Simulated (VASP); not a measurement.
Computed with PBE GGA, VASP's PBE PAW potentials (set 64) (plane waves; VASP).

Input for VASP

INCAR:
```
# general
SYSTEM   =  SnS2
PREC     =  Accurate
ENCUT    =  480
LREAL    =  .FALSE.
LASPH    =  .TRUE.

# electronic loop
EDIFF    =  1E-6
NELM     =  100
ALGO     =  Normal
LMAXMIX  =  4

# smearing
ISMEAR   =  0
SIGMA    =  0.05

# functional
GGA      =  PE

# ions
IBRION   =  2
NSW      =  60
ISIF     =  3
EDIFFG   =  -0.02

# output
LWAVE    =  .FALSE.
LCHARG   =  .FALSE.
```

**KPOINTS**
```
kpoints
0
gamma
6 6 3
```

**POSCAR**
```
SnS2
1
    3.6980392003     0.0000000000    -0.0000000000
   -1.8490196002     3.2025960940     0.0000000000
   -0.0000000000     0.0000000000     6.7705365267
Sn S
1 2
Direct
  0.0000000000   1.0000000000   0.0000000000
  0.3333330000   0.6666670000   0.2182334105
  0.6666670000   0.3333330000   0.7817665895
```

POTCAR, in this order: Sn S (PBE.64 set). Program: vasp_std.

**Question.** What will the output report for the number of irreducible k-points (NKPTS), largest plane-wave count, number of space-group operations, FFT grid (NGX, NGY, NGZ)?

**Answer.** 
- number of irreducible k-points (NKPTS): 17
- largest plane-wave count: 1938
- number of space-group operations: 12
- FFT grid (NGX, NGY, NGZ): 28 × 28 × 48

The structure comes from a computed database's SnS2 entry (P-3m1); how it stands against other phases isn't given here. It was relaxed first, which changed the volume by +10 %. The start is the result of an earlier pass.
